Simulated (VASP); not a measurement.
Computed with PBEsol GGA, VASP's PBE PAW potentials (set 64) (plane waves; VASP).

Input for VASP

**INCAR**
```
ALGO = Normal
EDIFF = 1E-6
ENCUT = 300
GGA = PS
ISIF = 2
ISMEAR = -1
ISPIN = 2
LASPH = .True.
LCHARG = .False.
LMAXMIX = 4
LORBIT = 11
LREAL = .False.
LWAVE = .False.
NELM = 100
PREC = Accurate
SIGMA = 0.05
SYSTEM = CrCl3
```

**KPOINTS**
```
Automatic mesh
0
Gamma
2 2 2
0 0 0
```

**POSCAR**
```
CrCl3
1
    3.0259370000     1.7470260000     6.0171810000
   -3.0259370000     1.7470260000     6.0171810000
    0.0000000000    -3.4940510000     6.0171810000
Cr Cl
2 6
Direct
  0.3334700000   0.3334700000   0.3334700000
  0.6665300000   0.6665300000   0.6665300000
  0.7189900000   0.0743600000   0.4306500000
  0.2810100000   0.9256400000   0.5693500000
  0.4306500000   0.7189900000   0.0743600000
  0.5693500000   0.2810100000   0.9256400000
  0.0743600000   0.4306500000   0.7189900000
  0.9256400000   0.5693500000   0.2810100000
```

POTCAR, in this order: Cr_pv Cl (PBE.64 set). Program: vasp_std. The INCAR's line for the spin-polarised start is left out here.

What VASP printed:

File OUTCAR:
```
 ion  position               nearest neighbor table
   1  0.333  0.333  0.333-   3 2.37   7 2.37   5 2.37   8 2.37   6 2.37   4 2.37
   2  0.667  0.667  0.667-   4 2.37   8 2.37   6 2.37   7 2.37   5 2.37   3 2.37
   3  0.719  0.074  0.431-   1 2.37   2 2.37
   4  0.281  0.926  0.569-   2 2.37   1 2.37
   5  0.431  0.719  0.074-   1 2.37   2 2.37
   6  0.569  0.281  0.926-   2 2.37   1 2.37
   7  0.074  0.431  0.719-   1 2.37   2 2.37
   8  0.926  0.569  0.281-   2 2.37   1 2.37
  LATTYP: Found a trigonal (rhomboedric) cell.
 ALAT       =     6.9580788842
 COS(alpha) =     0.6217568083
 Subroutine PRICEL returns:
 Original cell was already a primitive cell.
 Subroutine GETGRP returns: Found  6 space group operations
The static configuration has the point symmetry S_6 .
The dynamic configuration has the point symmetry S_6 .
The overall configuration has the point symmetry S_6 .
 Subroutine INISYM returns: Found  6 space group operations
 Subroutine IBZKPT returns following result:
 Found      4 irreducible k-points:

 Following reciprocal coordinates:
            Coordinates               Weight
  0.000000  0.000000  0.000000      1.000000
  0.500000 -0.000000  0.000000      3.000000
  0.500000  0.500000  0.000000      3.000000
  0.500000  0.500000  0.500000      1.000000
   k-points           NKPTS =      4   k-points in BZ     NKDIM =      4   number of bands    NBANDS=     42
   number of dos      NEDOS =    301   number of ions     NIONS =      8
   total plane-waves  NPLWV =  64000
   dimension x,y,z NGX =    40 NGY =   40 NGZ =   40
   dimension x,y,z NGXF=    80 NGYF=   80 NGZF=   80
   ions per type =               2   6
   PREC   = accura    normal or accurate (medium, high low for compatibility)
   ISTART =      0    job   : 0-new  1-cont  2-samecut
   ICHARG =      2    charge: 1-file 2-atom 10-const
   ISPIN  =      2    spin polarized calculation?
   LNONCOLLINEAR =      F non collinear calculations
   LSORBIT =      F    spin-orbit coupling
...
```

OSZICAR:
```
       N       E                     dE             d eps       ncg     rms          rms(c)
DAV:   1     0.470618503002E+03    0.47062E+03   -0.25832E+04   776   0.966E+02
DAV:   2    -0.336028112255E+01   -0.47398E+03   -0.45651E+03   864   0.294E+02
DAV:   3    -0.445169871704E+02   -0.41157E+02   -0.40887E+02   752   0.918E+01
DAV:   4    -0.453952761250E+02   -0.87829E+00   -0.87702E+00   760   0.145E+01
DAV:   5    -0.454239853097E+02   -0.28709E-01   -0.28703E-01   892   0.239E+00    0.204E+01
DAV:   6    -0.422000889839E+02    0.32239E+01   -0.34230E+01   784   0.446E+01    0.181E+01
DAV:   7    -0.412183594947E+02    0.98173E+00   -0.74480E+00   732   0.344E+01    0.870E+00
DAV:   8    -0.411725318716E+02    0.45828E-01   -0.97249E-01   710   0.544E+00    0.412E+00
DAV:   9    -0.411957716978E+02   -0.23240E-01   -0.14162E-01   810   0.309E+00    0.150E+00
DAV:  10    -0.411835093605E+02    0.12262E-01   -0.64050E-02   720   0.244E+00    0.603E-01
DAV:  11    -0.411839734358E+02   -0.46408E-03   -0.53004E-03   750   0.379E-01    0.310E-01
DAV:  12    -0.411843463167E+02   -0.37288E-03   -0.18550E-03   766   0.381E-01    0.213E-01
DAV:  13    -0.411842132357E+02    0.13308E-03   -0.61579E-04   748   0.240E-01    0.520E-02
DAV:  14    -0.411842265946E+02   -0.13359E-04   -0.80367E-05   808   0.487E-02    0.353E-02
DAV:  15    -0.411842320131E+02   -0.54185E-05   -0.13322E-05   784   0.188E-02    0.147E-02
DAV:  16    -0.411842352239E+02   -0.32108E-05   -0.68900E-06   682   0.153E-02    0.821E-03
DAV:  17    -0.411842355263E+02   -0.30240E-06   -0.51886E-07   384   0.460E-03
   1 F= -.41184236E+02 E0= -.41184235E+02  d E =-.247524E-06  mag=     6.0000
```

**OUTCAR**
```
------------------------ aborting loop because EDIFF is reached ----------------------------------------
  FORCE on cell =-STRESS in cart. coord.  units (eV):
  Direction    XX          YY          ZZ          XY          YZ          ZX
  --------------------------------------------------------------------------------------
  Total       -4.6699772     -4.6699778     -4.1338242      0.0000001     -0.0000002     -0.0000000
  in kB      -39.2032297    -39.2032353    -34.7023662      0.0000010     -0.0000019     -0.0000000
  external PRESSURE =     -37.7029437 kB  Pullay stress =       0.0000000 kB
  volume of cell :      190.85
      direct lattice vectors                 reciprocal lattice vectors
     3.025937000  1.747026000  6.017181000     0.165238073  0.095400239  0.055396921
    -3.025937000  1.747026000  6.017181000    -0.165238073  0.095400239  0.055396921
     0.000000000 -3.494051000  6.017181000     0.000000000 -0.190800479  0.055396937
 POSITION                                       TOTAL-FORCE (eV/Angst)
 -----------------------------------------------------------------------------------
      0.00000      0.00000      6.01965        -0.000000     -0.000000     -0.010127
      0.00000      0.00000     12.03189        -0.000000      0.000000      0.010127
      1.95061     -0.11871      7.36503        -0.139344     -0.242637     -0.451620
     -1.95061      0.11871     10.68651         0.139344      0.242637      0.451620
     -0.87250      1.74863      7.36503         0.279802      0.000643     -0.451620
      0.87250     -1.74863     10.68651        -0.279802     -0.000643      0.451620
     -1.07811     -1.62992      7.36503        -0.140458      0.241994     -0.451620
      1.07811      1.62992     10.68651         0.140458     -0.241994      0.451620
 -----------------------------------------------------------------------------------
    total drift:                               -0.000000      0.000000     -0.000000
  FREE ENERGIE OF THE ION-ELECTRON SYSTEM (eV)
  ---------------------------------------------------
  free  energy   TOTEN  =       -41.1842355263 eV

  energy  without entropy=      -41.1842352787  energy(sigma->0) =      -41.18423540

 total charge

# of ion       s       p       d       tot
------------------------------------------
    1        0.257   6.260   3.989  10.507
    2        0.257   6.260   3.989  10.507
    3        1.593   3.483   0.000   5.076
    4        1.593   3.483   0.000   5.076
    5        1.593   3.483   0.000   5.076
    6        1.593   3.483   0.000   5.076
    7        1.593   3.483   0.000   5.076
    8        1.593   3.483   0.000   5.076
--------------------------------------------------
tot         10.074  33.417   7.978  51.469

 magnetization (x)

# of ion       s       p       d       tot
------------------------------------------
    1        0.025   0.029   2.835   2.889
    2        0.025   0.029   2.835   2.889
    3       -0.000  -0.032   0.000  -0.032
    4       -0.000  -0.032   0.000  -0.032
    5       -0.000  -0.032   0.000  -0.032
    6       -0.000  -0.032   0.000  -0.032
    7       -0.000  -0.032   0.000  -0.032
    8       -0.000  -0.032   0.000  -0.032
--------------------------------------------------
tot          0.048  -0.131   5.670   5.587
```
(Selected blocks of OUTCAR.)

At this cut-off the stress carries a Pulay error, which pulls relaxed volumes low.  The run has a spin-polarised start. Other spin orders were not tried in this run.

The structure comes from a computed database's CrCl3 entry (R-3); how it stands against other phases isn't given here. The cell was not relaxed at this level. The k-mesh is coarse (spacing up to 0.62 per Å, 2π included), so the numbers may not be converged in it. The run is one of a series of settings (KPOINTS 2×2×2 Γ-centred mesh against the base run), some of them coarse on purpose.
